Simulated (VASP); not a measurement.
Set up this calculation in VASP 6.6.1, as the native input.

| Quantity | Value |
| --- | --- |
| Task | single point |
| Functional | vdW-DF |
| Potentials or basis | VASP PAW PBE potentials, release 64 (Ni, C) |
| Cutoff | 520 eV |
| k mesh | 12 × 12 × 1 |
| Occupations | fermi-dirac, width 0.05 eV |
| Spin | collinear spin, ferromagnetic start |
| Starting moments | [1.0, 1.0, 1.0, 1.0, 1.0, 0.0, 0.0] μB |
| Further INCAR settings | ALGO = Normal; EDIFF = 1e-06 |

The structure of Ni5C2 lies in POSCAR:

```
Ni5C2
1.0
    2.4920000000      0.0000000000      0.0000000000
   -1.2460000000      2.1581353062      0.0000000000
    0.0000000000      0.0000000000     24.5360000000
Ni C
5 2
Direct
    0.0000000000      0.0000000000      0.2649168569
    0.3333333333      0.6666666667      0.3478154548
    0.6666666667      0.3333333333      0.4307140528
    0.0000000000      0.0000000000      0.5136126508
    0.3333333333      0.6666666667      0.5965112488
    0.3333333333      0.6666666667      0.7350831431
    0.6666666667      0.3333333333      0.7350831431
```

The cell was built by a generator and needn't be a form met in nature.

The input as run:

INCAR

```
SYSTEM = Ni5C2
PREC     = Accurate       ! precision mode
ENCUT    = 520            ! plane-wave cutoff, eV
EDIFF    = 1E-6           ! SCF threshold, eV
ISMEAR   = -1             ! smearing method
SIGMA    = 0.05           ! smearing width, eV
LREAL    = .FALSE.        ! projectors in reciprocal space
LASPH    = .TRUE.         ! aspherical terms in the spheres
NELM     = 100            ! most SCF steps
ALGO     = Normal         ! electronic algorithm
ISIF     = 2              ! what is computed and relaxed
LWAVE    = .FALSE.        ! write WAVECAR
LCHARG   = .FALSE.        ! write CHGCAR
ISPIN    = 2              ! spin polarisation
MAGMOM   = 1 1 1 1 1 0 0  ! initial moments
LORBIT   = 11             ! projections on sites
LMAXMIX  = 4              ! l up to which the mixer works
GGA      = RE             ! functional
LUSE_VDW = .TRUE.       
AGGAC    = 0.0
```

KPOINTS

```
Automatic mesh
0
G
  12 12 1
  0 0 0
```

Potentials or basis: VASP PAW PBE potentials, release 64 (Ni, C).

Run with:

```bash
$ cat potpaw_PBE.64/Ni/POTCAR potpaw_PBE.64/C/POTCAR > POTCAR
$ mpirun -np 1 vasp_std > vasp.out
```

It gave:

```json
{
  "Largest force": "0.132 eV/Å",
  "Band gap on the k mesh": "none (metal or under the smearing width)",
  "Net moment": "3.29 μB per cell",
  "Site moments": "Ni +0.67, +0.68, +0.66; C -0.00, +0.00 μB",
  "Valence electrons inside the program's atomic spheres": "Ni 9.19, 9.31, 9.32, 9.20; C 2.62"
}
```

Caveat: the PAW data sets were made with another functional, which shifts forces and pressure a little.

Wall time 14 min on 1 thread of Intel(R) Xeon(R) Platinum 8259CL CPU @ 2.50GHz (Skylake/Cascade Lake), with other jobs on the host, peak memory 0.79 GiB.
